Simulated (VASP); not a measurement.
Computed with LDA (Ceperley-Alder, Perdew-Zunger), VASP's LDA PAW potentials (set 64) (plane waves; VASP 6.6.1).

The input files of a VASP run:

POSCAR:
```
ZnRh
1
    2.9455023588     0.0000000000     0.0000000000
    0.0000000000     2.9455023588     0.0000000000
   -0.0000000000     0.0000000000     2.9455023588
Zn Rh
1 1
Direct
  0.5000000000   0.5000000000   0.5000000000
  0.0000000000   0.0000000000   0.0000000000
```

**KPOINTS**
```
kpoints
0
Gamma
11 11 11
```

### INCAR
```
LASPH = .TRUE.
SIGMA = 0.1
NSW = 30   ! most ionic steps
LREAL = .FALSE.   ! projection in real space or not
ALGO = Normal   ! blocked Davidson
ENCUT = 400
IBRION = 1   ! quasi-Newton
ISMEAR = 1
NELM = 100   ! most electronic steps
LMAXMIX = 4   ! l cut-off of mixed one-centre charges
SYSTEM = ZnRh
ISIF = 2   ! forces and stress, cell fixed
PREC = Accurate
EDIFFG = -0.001   ! ionic stop
LCHARG = .FALSE.
LWAVE = .FALSE.
EDIFF = 1E-8   ! SCF stop (eV)
```

POTCAR, in this order: Zn Rh_pv (LDA.64 set). Program: vasp_std.

What VASP printed:

File OUTCAR:
```
 ion  position               nearest neighbor table
   1  0.500  0.500  0.500-   2 2.55   2 2.55   2 2.55   2 2.55   2 2.55   2 2.55   2 2.55   2 2.55
  LATTYP: Found a simple cubic cell.
 ALAT       =     2.9455023588
 Subroutine PRICEL returns:
 Original cell was already a primitive cell.
 Subroutine GETGRP returns: Found 48 space group operations
The static configuration has the point symmetry O_h .
The dynamic configuration has the point symmetry O_h .
 Subroutine INISYM returns: Found 48 space group operations
 Subroutine IBZKPT returns following result:
 Found     56 irreducible k-points:

 Following reciprocal coordinates:
            Coordinates               Weight
  0.000000  0.000000  0.000000      1.000000
  0.090909  0.000000  0.000000      6.000000
  0.181818  0.000000  0.000000      6.000000
  0.272727  0.000000  0.000000      6.000000
  0.363636  0.000000  0.000000      6.000000
  0.454545  0.000000  0.000000      6.000000
  0.090909  0.090909  0.000000     12.000000
  0.181818  0.090909  0.000000     24.000000
  0.272727  0.090909  0.000000     24.000000
  0.363636  0.090909  0.000000     24.000000
...
```

File OSZICAR:
```
       N       E                     dE             d eps       ncg     rms          rms(c)
DAV:   1     0.161051268091E+03    0.16105E+03   -0.13520E+04  2152   0.187E+03
DAV:   2    -0.700149737439E+01   -0.16805E+03   -0.16530E+03  2003   0.391E+02
DAV:   3    -0.117082144650E+02   -0.47067E+01   -0.46593E+01  2078   0.770E+01
DAV:   4    -0.117548770483E+02   -0.46663E-01   -0.46653E-01  2063   0.711E+00
DAV:   5    -0.117558099262E+02   -0.93288E-03   -0.93285E-03  2044   0.101E+00    0.106E+01
DAV:   6    -0.113528862420E+02    0.40292E+00   -0.18494E+00  2247   0.275E+01    0.526E+00
DAV:   7    -0.113230580002E+02    0.29828E-01   -0.82612E-02  2077   0.313E+00    0.264E+00
DAV:   8    -0.113118622753E+02    0.11196E-01   -0.17786E-02  2082   0.176E+00    0.231E-01
DAV:   9    -0.113111544626E+02    0.70781E-03   -0.23582E-03  2257   0.131E+00    0.849E-02
DAV:  10    -0.113111199310E+02    0.34532E-04   -0.26278E-04  2583   0.317E-01    0.388E-02
DAV:  11    -0.113111193274E+02    0.60362E-06   -0.38631E-05  2185   0.113E-01    0.757E-03
DAV:  12    -0.113111193221E+02    0.52955E-08   -0.15440E-06  2757   0.228E-02    0.305E-03
DAV:  13    -0.113111193447E+02   -0.22638E-07   -0.11604E-07  1973   0.544E-03    0.569E-04
DAV:  14    -0.113111193433E+02    0.13724E-08   -0.30113E-09  1000   0.103E-03
   1 F= -.11311119E+02 E0= -.11311681E+02  d E =-.113111E+02
```

File OUTCAR:
```
------------------------ aborting loop because EDIFF is reached ----------------------------------------
  FORCE on cell =-STRESS in cart. coord.  units (eV):
  Direction    XX          YY          ZZ          XY          YZ          ZX
  --------------------------------------------------------------------------------------
  Total       -0.0020517     -0.0020517     -0.0020517     -0.0000000     -0.0000000     -0.0000000
  in kB       -0.1286283     -0.1286283     -0.1286283     -0.0000000     -0.0000000     -0.0000000
  external PRESSURE =      -0.1286283 kB  Pullay stress =       0.0000000 kB
  volume of cell :       25.56
      direct lattice vectors                 reciprocal lattice vectors
     2.945502359  0.000000000  0.000000000     0.339500662  0.000000000  0.000000000
     0.000000000  2.945502359  0.000000000     0.000000000  0.339500662  0.000000000
     0.000000000  0.000000000  2.945502359     0.000000000  0.000000000  0.339500662
  FREE ENERGIE OF THE ION-ELECTRON SYSTEM (eV)
  ---------------------------------------------------
  free  energy   TOTEN  =       -11.3111193433 eV

  energy  without entropy=      -11.3128044490  energy(sigma->0) =      -11.31168105

 reached required accuracy - stopping structural energy minimisation
```
(Selected blocks of OUTCAR.)

File OUTCAR:
```
 val. band max:        7.4586253452   @ k =   0.0909   0.0000   0.0000

 cond. band min:       7.4708239378   @ k =   0.0000   0.0000   0.0000


 Fermi energy:         7.4632959996

 k-point     1 :       0.0000    0.0000    0.0000
  band No.  band energies     occupation
      1     -37.8517      2.00000
      2     -37.8517      2.00000
      3     -37.8517      2.00000
      4      -1.7758      2.00000
      5       0.1799      2.00000
      6       0.1799      2.00000
      7       1.0837      2.00000
      8       1.0837      2.00000
      9       1.0837      2.00000
     10       4.7281      2.00000
     11       4.7281      2.00000
     12       7.4708      0.87298
     13       7.4708      0.87297
     14       7.4708      0.87297
     15      15.2747      0.00000
     16      15.2747      0.00000
     17      15.2747      0.00000

 k-point     2 :       0.0909    0.0000    0.0000
  band No.  band energies     occupation
      1     -37.8652      2.00000
      2     -37.8507      2.00000
      3     -37.8507      2.00000
      4      -1.6094      2.00000
      5       0.2149      2.00000
      6       0.2334      2.00000
      7       1.0776      2.00000
      8       1.0776      2.00000
      9       1.0954      2.00000
     10       4.7043      2.00000
     11       4.7761      2.00000
     12       7.2857      2.03075
     13       7.2857      2.03076
     14       7.4586      1.07896
     15      14.3920      0.00000
     16      15.6413      0.00000
     17      15.6413      0.00000

 k-point     3 :       0.1818    0.0000    0.0000
  band No.  band energies     occupation
      1     -37.9010      2.00000
      2     -37.8476      2.00000
      3     -37.8476      2.00000
      4      -1.1258      2.00000
      5       0.3115      2.00000
      6       0.3802      2.00000
      7       1.0619      2.00000
      8       1.0619      2.00000
      9       1.1271      2.00000
     10       4.6374      2.00000
     11       4.8780      2.00000
...
```

The structure comes from a computed database's ZnRh entry (Pm-3m); how it stands against other phases isn't given here. It was relaxed first. The start is the result of an earlier pass. The electron count is odd and the run is not spin-polarised, which forces a metal.
